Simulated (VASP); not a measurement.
# Ga3Mo3Cl (Pm-3m) in VASP: notebook, part 2 of 2

VASP 6.6.1.

### 3 Relaxation of the atoms, LDA

The input, INCAR:

```
SYSTEM = Ga3Mo3Cl
PREC = Accurate ; ENCUT = 520
EDIFF = 1E-6 ; ISMEAR = 0
SIGMA = 0.05 ; LREAL = .FALSE.
LASPH = .TRUE. ; NELM = 80
ALGO = Normal ; ISIF = 2
LWAVE = .FALSE. ; LCHARG = .FALSE.
IBRION = 2 ; NSW = 40
EDIFFG = -0.01
```

The input, KPOINTS:

```
regular mesh
0
G
  6 6 6
  0 0 0
```

The input, POSCAR:

```
Ga3Mo3Cl
1.0
    4.8202472900      0.0000000000      0.0000000000
    0.0000000000      4.8202472900      0.0000000000
    0.0000000000      0.0000000000      4.8202472900
Ga Mo Cl
3 3 1
Direct
    0.0000000000      0.5000000000      0.0000000000
    0.0000000000      0.0000000000      0.5000000000
    0.5000000000      0.0000000000      0.0000000000
    0.5000000000      0.0000000000      0.5000000000
    0.5000000000      0.5000000000      0.0000000000
    0.0000000000      0.5000000000      0.5000000000
    0.5000000000      0.5000000000      0.5000000000
```

Potentials or basis: VASP PAW LDA potentials, release 64 (Ga_d, Mo_sv, Cl).

Command:

```console
> cat potpaw_LDA.64/Ga_d/POTCAR potpaw_LDA.64/Mo_sv/POTCAR potpaw_LDA.64/Cl/POTCAR > POTCAR
> mpirun -np 1 vasp_std > vasp.out
```

OUTCAR:

```text
SYSTEM = Ga3Mo3Cl
   PREC = Accurate
   ENCUT = 520
   EDIFF = 1E-6
   ISMEAR = 0
   LREAL = .FALSE.
   LASPH = .TRUE.
   NELM = 80
   ISIF = 2
   IBRION = 2
   NSW = 40
   EDIFFG = -0.01

 ion  position               nearest neighbor table
   1  0.000  0.500  0.000-   5 2.41   6 2.41   6 2.41   5 2.41
   2  0.000  0.000  0.500-   4 2.41   6 2.41   6 2.41   4 2.41
   3  0.500  0.000  0.000-   4 2.41   5 2.41   4 2.41   5 2.41
   4  0.500  0.000  0.500-   2 2.41   3 2.41   7 2.41   3 2.41   7 2.41   2 2.41   5 3.41   5 3.41
                             6 3.41   5 3.41   5 3.41   6 3.41   6 3.41   6 3.41
   5  0.500  0.500  0.000-   1 2.41   3 2.41   7 2.41   7 2.41   3 2.41   1 2.41   6 3.41   6 3.41
                             4 3.41   4 3.41   4 3.41   4 3.41   6 3.41   6 3.41
   6  0.000  0.500  0.500-   1 2.41   2 2.41   7 2.41   1 2.41   2 2.41   7 2.41   5 3.41   4 3.41
                             4 3.41   4 3.41   5 3.41   5 3.41   5 3.41   4 3.41
   7  0.500  0.500  0.500-   4 2.41   5 2.41   6 2.41   5 2.41   4 2.41   6 2.41

  LATTYP: Found a simple cubic cell.
 ALAT       =     4.8202472900

  Lattice vectors:

 A1 = (   4.8202472900,   0.0000000000,   0.0000000000)
 A2 = (   0.0000000000,   4.8202472900,   0.0000000000)
 A3 = (   0.0000000000,   0.0000000000,   4.8202472900)

Analysis of symmetry for initial positions (statically):
=====================================================================
 Subroutine PRICEL returns:
 Original cell was already a primitive cell.

 Routine SETGRP: Setting up the symmetry group for a
 simple cubic supercell.

 Subroutine GETGRP returns: Found 48 space group operations
 (whereof 48 operations were pure point group operations)
 out of a pool of 48 trial point group operations.

The static configuration has the point symmetry O_h .

Analysis of symmetry for dynamics (positions and initial velocities):
=====================================================================
 Subroutine PRICEL returns:
 Original cell was already a primitive cell.

 Routine SETGRP: Setting up the symmetry group for a
[... 138 lines left out ...]
   AEXX    =    0.0000 exact exchange contribution
   IVDW    =     0    specifies the selected vdW correction
   LEPSILON=     F    determine dielectric tensor
   LRPA    =     F    only Hartree local field effects (RPA)
 conjugate gradient relaxation of ions
 non-spin polarized calculation
 Gauss-broadening in eV      SIGMA  =   0.05
  energy-cutoff  :      520.00
  volume of cell :      112.00
 maximum number of plane-waves:      3040
 NGX is ok and might be reduce to    36
   NGX = 17   NGY = 17   NGZ = 17

 number of electron      88.0000012 magnetization

 Free energy of the ion-electron system (eV)
  ---------------------------------------------------
  ext. energy  EPLUGINS =         0.00000000
  ---------------------------------------------------
  free energy    TOTEN  =       -43.97464253 eV

  energy without entropy =      -43.95394191  energy(sigma->0) =      -43.96429222

 E-fermi :   9.2039     XC(G=0): -12.3992

 val. band max:        9.2001115208   @ k =   0.3333   0.3333   0.0000
 cond. band min:       9.2223453237   @ k =   0.5000   0.1667   0.0000
 fundamental gap:      0.0222338029
 Fermi energy:         9.2038640489

 k-point     1 :       0.0000    0.0000    0.0000
  band No.  band energies     occupation
      1     -51.3744      2.00000
      2     -51.3476      2.00000
      3     -51.3476      2.00000
      4     -26.1422      2.00000
      5     -26.1422      2.00000
      6     -26.1422      2.00000
[... 1089 lines left out ...]
     51      13.1539      0.00000
     52      14.4187      0.00000

------------------------ aborting loop because EDIFF is reached ----------------------------------------

  FORCE on cell =-STRESS in cart. coord.  units (eV):
  Direction    XX          YY          ZZ          XY          YZ          ZX
  --------------------------------------------------------------------------------------
  -------------------------------------------------------------------------------------
  Total        9.7186732      9.7186732      9.7186732     -0.0000000      0.0000000      0.0000000
  in kB      139.0303454    139.0303454    139.0303454     -0.0000000      0.0000000      0.0000000
  external PRESSURE =     139.0303454 kB  Pullay stress =       0.0000000 kB

 VOLUME and BASIS-vectors are now :
 -----------------------------------------------------------------------------
  energy-cutoff  :      520.00
  volume of cell :      112.00
      direct lattice vectors                 reciprocal lattice vectors
     4.820247290  0.000000000  0.000000000     0.207458236  0.000000000  0.000000000
     0.000000000  4.820247290  0.000000000     0.000000000  0.207458236  0.000000000
     0.000000000  0.000000000  4.820247290     0.000000000  0.000000000  0.207458236

 POSITION                                       TOTAL-FORCE (eV/Angst)
 -----------------------------------------------------------------------------------
      0.00000      2.41012      0.00000         0.000000      0.000000      0.000000
      0.00000      0.00000      2.41012         0.000000      0.000000      0.000000
      2.41012      0.00000      0.00000         0.000000      0.000000      0.000000
      2.41012      0.00000      2.41012         0.000000      0.000000      0.000000
      2.41012      2.41012      0.00000         0.000000      0.000000      0.000000
      0.00000      2.41012      2.41012         0.000000      0.000000      0.000000
      2.41012      2.41012      2.41012         0.000000      0.000000      0.000000
 -----------------------------------------------------------------------------------
    total drift:                                0.000000      0.000000     -0.000000

  FREE ENERGIE OF THE ION-ELECTRON SYSTEM (eV)
  ---------------------------------------------------
  free  energy   TOTEN  =       -43.9746425316 eV

  energy  without entropy=      -43.9539419141  energy(sigma->0) =      -43.96429222

 reached required accuracy - stopping structural energy minimisation
```

OSZICAR:

```text
N       E                     dE             d eps       ncg     rms          rms(c)
DAV:   1     0.134930991031E+04    0.13493E+04   -0.44192E+04  2340   0.281E+03
DAV:   2     0.151518397854E+03   -0.11978E+04   -0.11684E+04  2176   0.801E+02
DAV:   3    -0.322899688768E+02   -0.18381E+03   -0.17746E+03  2356   0.250E+02
DAV:   4    -0.458559692093E+02   -0.13566E+02   -0.13166E+02  2604   0.647E+01
DAV:   5    -0.464761666414E+02   -0.62020E+00   -0.61210E+00  2808   0.129E+01    0.311E+01
DAV:   6    -0.442306132629E+02    0.22456E+01   -0.99976E+00  2592   0.131E+01    0.105E+01
DAV:   7    -0.440464208647E+02    0.18419E+00   -0.19699E+00  2748   0.855E+00    0.836E+00
DAV:   8    -0.439820800867E+02    0.64341E-01   -0.21543E-01  2384   0.229E+00    0.301E+00
DAV:   9    -0.439752057326E+02    0.68744E-02   -0.49249E-02  2664   0.105E+00    0.249E-01
DAV:  10    -0.439746673377E+02    0.53839E-03   -0.39435E-03  2384   0.339E-01    0.945E-02
DAV:  11    -0.439746406286E+02    0.26709E-04   -0.53575E-04  2612   0.122E-01    0.482E-02
DAV:  12    -0.439746442676E+02   -0.36390E-05   -0.84822E-05  2568   0.524E-02    0.183E-02
DAV:  13    -0.439746424879E+02    0.17797E-05   -0.20342E-05  2328   0.212E-02    0.597E-03
DAV:  14    -0.439746425316E+02   -0.43661E-07   -0.13340E-06  1420   0.679E-03
   1 F= -.43974643E+02 E0= -.43964292E+02  d E =-.439746E+02
```

Run time: 61 s. Hardware: 1 thread of Intel Xeon Platinum 8559C (Emerald Rapids), shared host; peak memory 0.23 GiB.

Results:

```
Free energy             : -43.9746 eV
Pressure after relaxing : 13.9 GPa
Band gap on the k mesh  : none (metal or under the smearing width)
```

Final structure:
```xyz
7
Lattice="4.8202 0.0000 0.0000 0.0000 4.8202 0.0000 0.0000 0.0000 4.8202" Properties=species:S:1:pos:R:3 pbc="T T T"
Ga    0.0000    2.4101    0.0000
Ga    0.0000    0.0000    2.4101
Ga    2.4101    0.0000    0.0000
Mo    2.4101    0.0000    2.4101
Mo    2.4101    2.4101    0.0000
Mo    0.0000    2.4101    2.4101
Cl    2.4101    2.4101    2.4101
```

Caveat: the relaxation stopped at its first step, so nothing moved.

### 4 Molecular dynamics, BLYP (cell strained at random at fixed volume)

The input, INCAR:

```
  AGGAC = 1.0
  AGGAX = 1.0
  ALDAC = 0.0
  ALDAX = 1.0
  ALGO = Fast
  EDIFF = 1E-5
  ENCUT = 420
  GGA = B5
  IBRION = 0
  ISIF = 2
  ISMEAR = 0
  ISYM = 0
  LASPH = T
  LCHARG = F
  LREAL = Auto
  LWAVE = F
  MDALGO = 2
  NELM = 100
  NELMIN = 4
  NSW = 30
  POTIM = 1
  PREC = Normal
  RANDOM_SEED = 717193 0 0
  SIGMA = 0.1
  SMASS = 0
  TEBEG = 500
  TEEND = 500
```

The input, KPOINTS:

```
k-points
0
Gamma
  1 1 2
```

The input, POSCAR:

```
Ga3Mo3Cl
1.0
    9.4363100000     -0.1148120000     -0.1904160000
   -0.1148120000      9.8467780000      0.2411960000
   -0.0952080000      0.1205980000      4.8268860000
Ga Mo Cl
12 12 4
Direct
    0.0000000000      0.2500000000      0.0000000000
    0.0000000000      0.7500000000      0.0000000000
    0.5000000000      0.2500000000      0.0000000000
    0.5000000000      0.7500000000      0.0000000000
    0.0000000000      0.0000000000      0.5000000000
    0.0000000000      0.5000000000      0.5000000000
    0.5000000000      0.0000000000      0.5000000000
    0.5000000000      0.5000000000      0.5000000000
    0.2500000000      0.0000000000      0.0000000000
    0.2500000000      0.5000000000      0.0000000000
    0.7500000000      0.0000000000      0.0000000000
    0.7500000000      0.5000000000      0.0000000000
    0.2500000000      0.0000000000      0.5000000000
    0.2500000000      0.5000000000      0.5000000000
    0.7500000000      0.0000000000      0.5000000000
    0.7500000000      0.5000000000      0.5000000000
    0.2500000000      0.2500000000      0.0000000000
    0.2500000000      0.7500000000      0.0000000000
    0.7500000000      0.2500000000      0.0000000000
    0.7500000000      0.7500000000      0.0000000000
    0.0000000000      0.2500000000      0.5000000000
    0.0000000000      0.7500000000      0.5000000000
    0.5000000000      0.2500000000      0.5000000000
    0.5000000000      0.7500000000      0.5000000000
    0.2500000000      0.2500000000      0.5000000000
    0.2500000000      0.7500000000      0.5000000000
    0.7500000000      0.2500000000      0.5000000000
    0.7500000000      0.7500000000      0.5000000000
```

Potentials or basis: VASP PAW PBE potentials, release 54 (Ga_d, Mo_sv, Cl).

Command:

```console
> cat potpaw_PBE.54/Ga_d/POTCAR potpaw_PBE.54/Mo_sv/POTCAR potpaw_PBE.54/Cl/POTCAR > POTCAR
> mpirun -np 1 vasp_std > vasp.out
```

Run time: 49 min. Hardware: 1 thread of Intel Xeon Platinum 8559C (Emerald Rapids), shared host; peak memory 0.43 GiB.

Step by step:
| step | potential energy change (eV) | largest force (eV/Å) | pressure (GPa) | volume (Å³) | temperature (K) |
| --- | --- | --- | --- | --- | --- |
| 1 | 0.0000 | 0.0026 | 29.93 | 447.99 | 500 |
| 2 | 0.0016 | 0.1507 | 29.93 | 447.99 | 500 |
| 3 | 0.0065 | 0.2978 | 29.92 | 447.99 | 498 |
| 4 | 0.0144 | 0.4424 | 29.96 | 447.99 | 496 |
| 5 | 0.0251 | 0.5986 | 30.01 | 447.99 | 493 |
| 6 | 0.0381 | 0.7512 | 30.02 | 447.99 | 490 |
| 7 | 0.0532 | 0.9008 | 30.06 | 447.99 | 486 |
| 8 | 0.0698 | 1.0504 | 30.10 | 447.99 | 482 |
| 9 | 0.0875 | 1.2063 | 30.15 | 447.99 | 478 |
| 10 | 0.1060 | 1.3599 | 30.19 | 447.99 | 475 |
| 11 | 0.1250 | 1.5134 | 30.25 | 447.99 | 472 |
| 12 | 0.1443 | 1.6684 | 30.31 | 447.99 | 469 |
| 13 | 0.1637 | 1.8182 | 30.37 | 447.99 | 467 |
| 14 | 0.1833 | 1.9721 | 30.44 | 447.99 | 466 |
| 15 | 0.2030 | 2.1155 | 30.48 | 447.99 | 466 |
| 16 | 0.2228 | 2.2599 | 30.55 | 447.99 | 466 |
| 17 | 0.2428 | 2.4000 | 30.62 | 447.99 | 467 |
| 18 | 0.2629 | 2.5361 | 30.68 | 447.99 | 469 |
| 19 | 0.2829 | 2.6628 | 30.74 | 447.99 | 472 |
| 20 | 0.3028 | 2.7835 | 30.81 | 447.99 | 475 |
| 21 | 0.3222 | 2.8943 | 30.88 | 447.99 | 479 |
| 22 | 0.3409 | 2.9973 | 30.94 | 447.99 | 484 |
| 23 | 0.3586 | 3.0906 | 31.00 | 447.99 | 490 |
| 24 | 0.3748 | 3.1740 | 31.06 | 447.99 | 496 |
| 25 | 0.3893 | 3.2438 | 31.12 | 447.99 | 504 |
| 26 | 0.4015 | 3.3047 | 31.17 | 447.99 | 511 |
| 27 | 0.4111 | 3.3524 | 31.22 | 447.99 | 520 |
| 28 | 0.4176 | 3.3884 | 31.27 | 447.99 | 529 |
| 29 | 0.4204 | 3.4056 | 31.32 | 447.99 | 539 |
| 30 | 0.4193 | 3.4155 | 31.35 | 447.99 | 549 |

Caveat: the k mesh is coarse (spacing up to 0.67 Å⁻¹), so the values aren't converged; the PAW data sets were made with another functional, which shifts forces and pressure a little.

### 5 The reference run

An earlier run on the cell as given: functional PBE; potentials or basis VASP PAW PBE potentials, release 64 (Ga_d, Mo_sv, Cl); cutoff 520 eV; k mesh 6 × 6 × 6; occupations fermi-dirac, width 0.05 eV; no spin polarisation.

* Pressure: 23.8 GPa
* Band gap on the k mesh: none (metal or under the smearing width)

### 6 Summary

| task | level | potentials or basis | cell | k mesh | cutoff (eV) | smearing | supercell matrix | temperature | mesh quality | gap on the mesh (eV) | pressure (GPa) |
| --- | --- | --- | --- | --- | --- | --- | --- | --- | --- | --- | --- |
| relaxation of cell and atoms | PBE | VASP PAW PBE potentials, release 64 (Ga_d, Mo_sv, Cl) | relaxed | 6 × 6 × 6 | 600 | gaussian 0.05 eV | - | - | not flagged | none | -0.1 |
| relaxation of the atoms | LDA | VASP PAW LDA potentials, release 64 (Ga_d, Mo_sv, Cl) | atoms relaxed | 6 × 6 × 6 | 520 | gaussian 0.05 eV | - | - | not flagged | none | 13.9 |
| molecular dynamics | BLYP | VASP PAW PBE potentials, release 54 (Ga_d, Mo_sv, Cl) | cell strained at random at fixed volume | 1 × 1 × 2 | 420 | gaussian 0.1 eV | [2, 0, 0, 0, 2, 0, 0, 0, 1] | 500 | coarse | - | - |
| single point | PBE | VASP PAW PBE potentials, release 64 (Ga_d, Mo_sv, Cl) | as given | 6 × 6 × 6 | 520 | fermi-dirac 0.05 eV | - | - | not flagged | none | 23.8 |

Alike in all rows: no spin polarisation.

Caveats: some runs use coarse meshes; the volume moved by over 15 % at a fixed basis, so the end points are rough (some runs); the relaxation stopped at its first step, so nothing moved (some runs); the PAW data sets were made with another functional, which shifts forces and pressure a little (some runs); so large a pressure means that the cell lies far from this level's equilibrium, or that cutoff or potentials fall short (some runs).

Absolute energies hang on the potentials; compare differences alone.
